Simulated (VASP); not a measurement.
Here is the system:

```
Ni
1.0
    2.48615     0.00000     0.00000
    0.00000     3.51595     0.00000
    0.00000     0.00000    29.89962
Ni
12
Direct
  0.50000   0.50000   0.27134
  0.00000   0.00000   0.31291
  0.50000   0.50000   0.35449
  0.00000   0.00000   0.39606
  0.50000   0.50000   0.43764
  0.00000   0.00000   0.47921
  0.50000   0.50000   0.52079
  0.00000   0.00000   0.56236
  0.50000   0.50000   0.60394
  0.00000   0.00000   0.64551
  0.50000   0.50000   0.68709
  0.00000   0.00000   0.72866
```
Starting moments (μB, in the order of the record's atoms Ni Ni Ni Ni Ni Ni Ni Ni Ni Ni Ni Ni): 0.8 0.8 0.8 0.8 0.8 0.8 0.8 0.8 0.8 0.8 0.8 0.8.

Level of theory: PBE GGA, VASP's PBE PAW potentials (set 64) (plane waves; VASP 6.6.1). Settings: PREC = Normal, EDIFF = 1E-5, 400 eV cut-off, 11×8×1 Γ-centred mesh, first-order Methfessel-Paxton smearing of 0.10 eV, potentials Ni.

**Question.** The ions are relaxed. Give the cell that the relaxation ends in.

**Answer.** 
```
Ni
1.0
    2.48615     0.00000     0.00000
    0.00000     3.51595     0.00000
    0.00000     0.00000    29.89962
Ni
12
Direct
  0.50000   0.50000   0.27396
  0.00000   0.00000   0.31111
  0.50000   0.50000   0.35407
  0.00000   0.00000   0.39579
  0.50000   0.50000   0.43724
  0.00000   0.00000   0.47928
  0.50000   0.50000   0.52072
  0.00000   0.00000   0.56276
  0.50000   0.50000   0.60421
  0.00000   0.00000   0.64593
  0.50000   0.50000   0.68889
  0.00000   0.00000   0.72604
``` The cell ends with 7.83 μB, on the sites 0.76 0.65 0.66 0.63 0.64 0.64 0.64 0.64 0.63 0.66 0.65 0.76 μB.

**Question.** How much energy does the relaxation gain?

**Answer.** The energy (σ→0) changes by -6.5 meV/atom, in 6 ionic steps.

```json
[
 {"step": "1", "E(σ→0) (eV)": "-63.1001", "max force (eV/Å)": "0.624", "pressure (GPa)": "-1.81", "volume (Å³)": "261.36"},
 {"step": "2", "E(σ→0) (eV)": "-63.1517", "max force (eV/Å)": "0.382", "pressure (GPa)": "-1.59", "volume (Å³)": "261.36"},
 {"step": "3", "E(σ→0) (eV)": "-63.1744", "max force (eV/Å)": "0.140", "pressure (GPa)": "-1.25", "volume (Å³)": "261.36"},
 {"step": "4", "E(σ→0) (eV)": "-63.1745", "max force (eV/Å)": "0.144", "pressure (GPa)": "-1.24", "volume (Å³)": "261.36"},
 {"step": "5", "E(σ→0) (eV)": "-63.1774", "max force (eV/Å)": "0.070", "pressure (GPa)": "-1.18", "volume (Å³)": "261.36"},
 {"step": "6", "E(σ→0) (eV)": "-63.1783", "max force (eV/Å)": "0.030", "pressure (GPa)": "-1.12", "volume (Å³)": "261.36"}
]
```

The cell is a thin slab with vacuum, built from Ni (fcc): (110) face.
